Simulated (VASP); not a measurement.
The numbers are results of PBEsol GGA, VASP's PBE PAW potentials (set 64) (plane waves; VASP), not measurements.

A VASP calculation is set up with these files.

### INCAR
```
SYSTEM = CoSi2
PREC = Normal; ENCUT = 400; LREAL = F
LASPH = T
EDIFF = 1E-5; NELM = 100; NELMIN = 4
ALGO = Fast; LMAXMIX = 4
ISMEAR = 1; SIGMA = 0.1
GGA = PS
IBRION = 2; NSW = 20; ISIF = 2
EDIFFG = -0.03
LWAVE = F; LCHARG = F
```

File KPOINTS:
```
Automatic mesh
0
Gamma
13 13 13
0 0 0
```

File POSCAR:
```
CoSi2
1.0
  0.0000000000   2.6565789322   2.6565789322
  2.6565789322   0.0000000000   2.6565789322
  2.6565789322   2.6565789322   0.0000000000
Co Si
1 2
Cartesian
  0.0000000000   0.0000000000   0.0000000000
  1.3282894661   1.3282894661   1.3282894661
  3.9848683983   3.9848683983   3.9848683983
```

POTCAR, in this order: Co Si (PBE.64 set). Program: vasp_std.

What VASP printed:

OSZICAR:
```
       N       E                     dE             d eps       ncg     rms          rms(c)
DAV:   1     0.588778876324E+02    0.58878E+02   -0.59019E+03  2056   0.109E+03
DAV:   2    -0.188073938678E+02   -0.77685E+02   -0.72300E+02  2032   0.234E+02
DAV:   3    -0.225315479479E+02   -0.37242E+01   -0.36042E+01  2656   0.586E+01
DAV:   4    -0.226103013593E+02   -0.78753E-01   -0.78639E-01  2396   0.842E+00
DAV:   5    -0.226126349268E+02   -0.23336E-02   -0.23331E-02  2700   0.147E+00    0.155E+01
RMM:   6    -0.258476309487E+02   -0.32350E+01   -0.39101E+01  2029   0.925E+01    0.181E+01
RMM:   7    -0.210255350282E+02    0.48221E+01   -0.13298E+01  2016   0.581E+01    0.337E+00
RMM:   8    -0.210005296921E+02    0.25005E-01   -0.30188E-01  2016   0.463E+00    0.160E+00
RMM:   9    -0.209779721255E+02    0.22558E-01   -0.10564E-01  2018   0.392E+00    0.387E-01
RMM:  10    -0.209795817819E+02   -0.16097E-02   -0.18298E-02  2172   0.116E+00    0.328E-01
RMM:  11    -0.209801486536E+02   -0.56687E-03   -0.51759E-03  2043   0.891E-01    0.204E-01
RMM:  12    -0.209797672911E+02    0.38136E-03   -0.29781E-03  2034   0.753E-01    0.108E-01
RMM:  13    -0.209797893377E+02   -0.22047E-04   -0.10014E-03  2465   0.308E-01    0.805E-02
RMM:  14    -0.209798000320E+02   -0.10694E-04   -0.12011E-04  1849   0.782E-02    0.865E-02
RMM:  15    -0.209797904358E+02    0.95961E-05   -0.26961E-05  1404   0.584E-02
   1 F= -.20979790E+02 E0= -.20979784E+02  d E =-.209798E+02
```

**OUTCAR**
```
------------------------ aborting loop because EDIFF is reached ----------------------------------------
  FORCE on cell =-STRESS in cart. coord.  units (eV):
  Direction    XX          YY          ZZ          XY          YZ          ZX
  --------------------------------------------------------------------------------------
  Total       -0.3908543     -0.3908543     -0.3908543      0.0000000      0.0000000     -0.0000000
  in kB      -16.7004153    -16.7004153    -16.7004153      0.0000000      0.0000000     -0.0000000
  external PRESSURE =     -16.7004153 kB  Pullay stress =       0.0000000 kB
  volume of cell :       37.50
      direct lattice vectors                 reciprocal lattice vectors
     0.000000000  2.656578932  2.656578932    -0.188211987  0.188211987  0.188211987
     2.656578932  0.000000000  2.656578932     0.188211987 -0.188211987  0.188211987
     2.656578932  2.656578932  0.000000000     0.188211987  0.188211987 -0.188211987
 POSITION                                       TOTAL-FORCE (eV/Angst)
 -----------------------------------------------------------------------------------
      0.00000      0.00000      0.00000         0.000000      0.000000     -0.000000
      1.32829      1.32829      1.32829         0.000000      0.000000      0.000000
      3.98487      3.98487      3.98487        -0.000000     -0.000000     -0.000000
 -----------------------------------------------------------------------------------
    total drift:                                0.000000      0.000000     -0.000000
  FREE ENERGIE OF THE ION-ELECTRON SYSTEM (eV)
  ---------------------------------------------------
  free  energy   TOTEN  =       -20.9797904358 eV

  energy  without entropy=      -20.9797712442  energy(sigma->0) =      -20.97978404

 reached required accuracy - stopping structural energy minimisation
```
(Selected blocks of OUTCAR.)

The compound is CoSi2 in the fluorite structure. The cell is held fixed (ISIF = 2) and the forces vanish by symmetry, so the run stops after one ionic step. The negative pressure shows that, at these settings, the cell is under tension and not at zero stress. The run is not spin-polarised, so no magnetic state was tried. The electron count is odd and the run is not spin-polarised, which forces a metal.
